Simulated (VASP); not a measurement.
Output of a VASP run:

**OUTCAR**
```
 ion  position               nearest neighbor table
   1  0.000  0.000  0.341-   7 2.17   7 2.17   8 2.32   8 2.32   3 3.19   2 3.19   2 3.19   2 3.19
                             2 3.19
   2  0.500  0.500  0.399-   8 2.24   8 2.24   7 2.32   7 2.32  10 2.38  10 2.38   1 3.19   1 3.19
                             1 3.19   1 3.19   4 3.28   3 3.34   3 3.34   3 3.34   3 3.34
   3  0.000  0.000  0.469-   9 2.27   9 2.27  10 2.32  10 2.32   7 2.41   7 2.41   1 3.19   4 3.23
                             4 3.23   4 3.23   4 3.23   5 3.28   2 3.34   2 3.34   2 3.34   2 3.34
   4  0.500  0.500  0.531-  10 2.27  10 2.27   9 2.32   9 2.32  12 2.41  12 2.41   6 3.19   3 3.23
                             3 3.23   3 3.23   3 3.23   2 3.28   5 3.34   5 3.34   5 3.34   5 3.34
   5  0.000  0.000  0.601-  11 2.24  11 2.24  12 2.32  12 2.32   9 2.38   9 2.38   6 3.19   6 3.19
                             6 3.19   6 3.19   3 3.28   4 3.34   4 3.34   4 3.34   4 3.34
   6  0.500  0.500  0.659-  12 2.17  12 2.17  11 2.32  11 2.32   4 3.19   5 3.19   5 3.19   5 3.19
                             5 3.19
   7  0.500  0.000  0.398-   1 2.17   1 2.17   2 2.32   2 2.32   3 2.41   3 2.41
   8  0.000  0.500  0.338-   2 2.24   2 2.24   1 2.32   1 2.32
   9  0.500  0.000  0.532-   3 2.27   3 2.27   4 2.32   4 2.32   5 2.38   5 2.38
  10  0.000  0.500  0.468-   4 2.27   4 2.27   3 2.32   3 2.32   2 2.38   2 2.38
  11  0.500  0.000  0.662-   5 2.24   5 2.24   6 2.32   6 2.32
  12  0.000  0.500  0.602-   6 2.17   6 2.17   5 2.32   5 2.32   4 2.41   4 2.41
  LATTYP: Found a simple orthorhombic cell.
 ALAT       =     3.2861219643
 B/A-ratio  =     1.4142137627
 C/A-ratio  =     7.5718120377
 Subroutine PRICEL returns:
 Original cell was already a primitive cell.
 Subroutine GETGRP returns: Found  8 space group operations
The static configuration has the point symmetry C_2v.
 The point group associated with its full space group is D_2h.
The dynamic configuration has the point symmetry C_2v.
 Subroutine INISYM returns: Found  8 space group operations
 Subroutine IBZKPT returns following result:
 Found     20 irreducible k-points:

 Following reciprocal coordinates:
            Coordinates               Weight
  0.000000  0.000000  0.000000      1.000000
  0.125000  0.000000  0.000000      2.000000
  0.250000  0.000000  0.000000      2.000000
  0.375000  0.000000  0.000000      2.000000
  0.500000  0.000000  0.000000      1.000000
  0.000000  0.166667  0.000000      2.000000
  0.125000  0.166667  0.000000      4.000000
  0.250000  0.166667  0.000000      4.000000
  0.375000  0.166667  0.000000      4.000000
  0.500000  0.166667  0.000000      2.000000
  0.000000  0.333333  0.000000      2.000000
  0.125000  0.333333  0.000000      4.000000
  0.250000  0.333333  0.000000      4.000000
  0.375000  0.333333  0.000000      4.000000
  0.500000  0.333333  0.000000      2.000000
  0.000000  0.500000  0.000000      1.000000
  0.125000  0.500000  0.000000      2.000000
  0.250000  0.500000  0.000000      2.000000
  0.375000  0.500000  0.000000      2.000000
  0.500000  0.500000  0.000000      1.000000
   k-points           NKPTS =     20   k-points in BZ     NKDIM =     20   number of bands    NBANDS=     50
   number of dos      NEDOS =    301   number of ions     NIONS =     12
   total plane-waves  NPLWV =  60480
   dimension x,y,z NGX =    18 NGY =   24 NGZ =  140
   dimension x,y,z NGXF=    36 NGYF=   48 NGZF=  280
   ions per type =               6   6
   PREC   = normal    normal or accurate (medium, high low for compatibility)
   ISTART =      1    job   : 0-new  1-cont  2-samecut
   ICHARG =      0    charge: 1-file 2-atom 10-const
   ISPIN  =      1    spin polarized calculation?
   LNONCOLLINEAR =      F non collinear calculations
   LSORBIT =      F    spin-orbit coupling
   INIWAV =      1    electr: 0-lowe 1-rand  2-diag
   ENCUT  =  450.0 eV  33.07 Ry    5.75 a.u.   5.68  8.04 43.04*2*pi/ulx,y,z
   NELM   =    100;   NELMIN=  4; NELMDL=  0     # of ELM steps
   EDIFF  = 0.1E-05   stopping-criterion for ELM
   LREAL  =      F    real-space projection
   NLSPLINE    = F    spline interpolate recip. space projectors
   LMAXMIX     =    6 max onsite mixed and CHGCAR
   VOSKOWN=      0    Vosko Wilk Nusair interpolation
   EDIFFG = 0.1E-04   stopping-criterion for IOM
   NSW    =      0    number of steps for IOM
   NBLOCK =      1;   KBLOCK =      1    inner block; outer block
   IBRION =     -1    ionic relax: 0-MD 1-quasi-New 2-CG
   NFREE  =      0    steps in history (QN), initial steepest desc. (CG)
...
```

File OSZICAR:
```
       N       E                     dE             d eps       ncg     rms          rms(c)
DAV:   1    -0.119455772664E+03   -0.11946E+03   -0.74846E-04  2510   0.119E-01    0.937E-02
DAV:   2    -0.119455674402E+03    0.98262E-04   -0.17255E-03  2610   0.172E-01    0.912E-02
DAV:   3    -0.119455601065E+03    0.73336E-04   -0.24019E-04  2594   0.620E-02    0.255E-02
DAV:   4    -0.119455601614E+03   -0.54854E-06   -0.19655E-05  2252   0.140E-02    0.165E-02
DAV:   5    -0.119455601890E+03   -0.27655E-06   -0.68662E-07  1376   0.361E-03
   1 F= -.11945560E+03 E0= -.11945581E+03  d E =0.620753E-03
```

### OUTCAR
```
------------------------ aborting loop because EDIFF is reached ----------------------------------------
  FORCE on cell =-STRESS in cart. coord.  units (eV):
  Direction    XX          YY          ZZ          XY          YZ          ZX
  --------------------------------------------------------------------------------------
  Total        6.5532849     -9.1084007     -0.2670152      0.0000000      0.0000000      0.0000000
  in kB       27.6314522    -38.4049137     -1.1258503      0.0000000      0.0000000      0.0000000
  external PRESSURE =      -3.9664373 kB  Pullay stress =       0.0000000 kB
  volume of cell :      379.98
      direct lattice vectors                 reciprocal lattice vectors
     3.286121964  0.000000000  0.000000000     0.304310068  0.000000000  0.000000000
     0.000000000  4.647278908  0.000000000     0.000000000  0.215179683  0.000000000
     0.000000000  0.000000000 24.881897847     0.000000000  0.000000000  0.040189860
 POSITION                                       TOTAL-FORCE (eV/Angst)
 -----------------------------------------------------------------------------------
      0.00000      0.00000      8.48483         0.000000      0.000000      0.010003
      1.64306      2.32364      9.93112         0.000000      0.000000     -0.009500
      0.00000      0.00000     11.67303         0.000000      0.000000     -0.011033
      1.64306      2.32364     13.20887         0.000000      0.000000      0.011033
      0.00000      0.00000     14.95078         0.000000      0.000000      0.009500
      1.64306      2.32364     16.39706         0.000000      0.000000     -0.010003
      1.64306      0.00000      9.90608         0.000000      0.000000      0.003163
      0.00000      2.32364      8.41371         0.000000      0.000000      0.005446
      1.64306      0.00000     13.23223         0.000000      0.000000      0.019606
      0.00000      2.32364     11.64967         0.000000      0.000000     -0.019606
      1.64306      0.00000     16.46819         0.000000      0.000000     -0.005446
      0.00000      2.32364     14.97582         0.000000      0.000000     -0.003163
 -----------------------------------------------------------------------------------
    total drift:                                0.000000      0.000000      0.000000
  FREE ENERGIE OF THE ION-ELECTRON SYSTEM (eV)
  ---------------------------------------------------
  free  energy   TOTEN  =      -119.4556018904 eV

  energy  without entropy=     -119.4562226436  energy(sigma->0) =     -119.45580881

 total charge

# of ion       s       p       d       tot
------------------------------------------
    1        0.338   6.462   1.706   8.507
    2        0.323   6.628   1.692   8.643
    3        0.312   6.615   1.669   8.597
    4        0.312   6.615   1.669   8.597
    5        0.323   6.628   1.692   8.643
    6        0.338   6.462   1.706   8.507
    7        0.878   1.545   0.000   2.422
    8        0.900   1.415   0.000   2.315
    9        0.878   1.516   0.000   2.393
   10        0.878   1.516   0.000   2.393
   11        0.900   1.415   0.000   2.315
   12        0.878   1.545   0.000   2.422
--------------------------------------------------
tot          7.258  48.363  10.134  65.756
```
(Selected blocks of OUTCAR.)

POSCAR:
```
HfC(110) slab
1
    3.2861219643     0.0000000000     0.0000000000
    0.0000000000     4.6472789078     0.0000000000
    0.0000000000     0.0000000000    24.8818978466
Hf C
6 6
Direct
  0.0000000000   0.0000000000   0.3410042574
  0.5000000000   0.5000000000   0.3991302287
  0.0000000000   0.0000000000   0.4691374970
  0.5000000000   0.5000000000   0.5308625030
  0.0000000000   0.0000000000   0.6008697713
  0.5000000000   0.5000000000   0.6589957426
  0.5000000000   0.0000000000   0.3981240130
  0.0000000000   0.5000000000   0.3381458526
  0.5000000000   0.0000000000   0.5318015647
  0.0000000000   0.5000000000   0.4681984353
  0.5000000000   0.0000000000   0.6618541474
  0.0000000000   0.5000000000   0.6018759870
```

Reconstruct the remaining input files.

This is not unique; one that fits is the input of the run itself, PBE GGA, plane waves, VASP's PBE PAW potentials (set 64).

KPOINTS:
```
Automatic mesh
0
Gamma
8 6 1
0 0 0
```

### INCAR
```
LDIPOL=.True.
SIGMA=0.1   ! width (eV)
IDIPOL=3
LMAXMIX=6
LREAL=.False.   ! projection in real space or not
LCHARG=.False.
ISMEAR=1   ! Methfessel-Paxton
LASPH=.True.   ! aspherical one-centre terms
SYSTEM=HfC(110) slab
PREC=Normal
EDIFF=1E-6   ! SCF stop (eV)
NELMIN=4
GGA=PE   ! PBE
LORBIT=11   ! lm-projected
ENCUT=450   ! plane-wave cut-off (eV)
DIPOL=0.5 0.5 0.5
ALGO=Normal   ! blocked Davidson
LWAVE=.False.
NELM=100
LVHAR=.True.
```

POTCAR, in this order: Hf_pv C (PBE.64 set). Program: vasp_std. Read from the step before: WAVECAR.

At this cut-off the stress carries a Pulay error, which pulls relaxed volumes low.

The cell is a thin slab with vacuum, built from HfC (rock salt): (110) face.
